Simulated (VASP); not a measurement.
## A VASP 6.6.1 single-point calculation on SrZrO3

INCAR

```
NSW = 0
LASPH = .TRUE.
LCHARG = .FALSE.
ISIF = 2
NBANDS = 28
LREAL = .FALSE.
GGA = PE
ISMEAR = 0
SIGMA = 0.2
MAXMIX = 40
NELM = 99
PREC = Accurate
LWAVE = .FALSE.
EDIFF = 1E-7
IBRION = -1
ENCUT = 520
```

KPOINTS

```
KPOINTS created by Atomic Simulation Environment
0
Gamma
6 6 6
0 0 0
```

POSCAR

```
Sr Zr O
 1.0000000000000000
     3.9817608911000000    0.0000000000000000    0.0000000000000000
     0.0000000000000000    3.9817608911000000    0.0000000000000000
     0.0000000000000000    0.0000000000000000    4.2333288221999998
 Sr  Zr  O
   1   1   3
Cartesian
  0.0000000000000000  0.0000000000000000  0.0000000000000000
  1.9908804455500000  1.9908804455500000  2.1166644110999999
  1.9908804455500000  1.9908804455500000  0.0000000000000000
  1.9908804455500000  0.0000000000000000  2.1166644110999999
  0.0000000000000000  1.9908804455500000  2.1166644110999999
```

The recommended PBE PAW datasets give the neutral cell 40 valence electrons.

Command

```
mpirun -np 1 vasp_std
```

How does this run end, and what does it give?

It converged. Results: gap between bands v and c on the k mesh 3.32 eV; least direct gap on the k mesh 3.49 eV; pressure 15.9 GPa. Band v is the last that the valence electrons fill when counted band by band, and c is the next.

OSZICAR

```
N       E                     dE             d eps       ncg     rms          rms(c)
DAV:   1     0.307279264855E+03    0.30728E+03   -0.22614E+04  2240   0.144E+03
DAV:   2    -0.275651429832E+02   -0.33484E+03   -0.32565E+03  2736   0.362E+02
DAV:   3    -0.476871284524E+02   -0.20122E+02   -0.20047E+02  3548   0.810E+01
DAV:   4    -0.482130673810E+02   -0.52594E+00   -0.52522E+00  3224   0.107E+01
DAV:   5    -0.482190017216E+02   -0.59343E-02   -0.59333E-02  3160   0.109E+00    0.362E+01
DAV:   6    -0.409437651821E+02    0.72752E+01   -0.35500E+01  2776   0.367E+01    0.182E+01
DAV:   7    -0.409429905618E+02    0.77462E-03   -0.22553E+00  3052   0.834E+00    0.118E+01
DAV:   8    -0.409422691951E+02    0.72137E-03   -0.29035E-01  2580   0.414E+00    0.131E+00
DAV:   9    -0.409335629820E+02    0.87062E-02   -0.72029E-02  2940   0.153E+00    0.609E-01
DAV:  10    -0.409344564268E+02   -0.89344E-03   -0.79970E-03  3188   0.653E-01    0.254E-01
DAV:  11    -0.409345884325E+02   -0.13201E-03   -0.42444E-04  2948   0.151E-01    0.613E-02
DAV:  12    -0.409346397726E+02   -0.51340E-04   -0.85027E-05  2884   0.673E-02    0.207E-02
DAV:  13    -0.409346407489E+02   -0.97632E-06   -0.79923E-06  3260   0.195E-02    0.118E-02
DAV:  14    -0.409346409034E+02   -0.15444E-06   -0.14602E-06  2884   0.955E-03    0.677E-03
DAV:  15    -0.409346404647E+02    0.43866E-06   -0.51609E-07  2756   0.500E-03    0.151E-03
DAV:  16    -0.409346403689E+02    0.95789E-07   -0.97781E-08  1932   0.210E-03
   1 F= -.40934640E+02 E0= -.40934640E+02  d E =-.168138E-13
```

On sound settings PBE gives a gap of 3.32 eV on its mesh and a pressure of 15.9 GPa for the intended cell.

Cost: the VASP run behind this (5 atoms in its input) needed 53 s of wall time on one MPI rank of Intel Xeon Platinum 8488C. The host was shared with other jobs, which can slow a run.
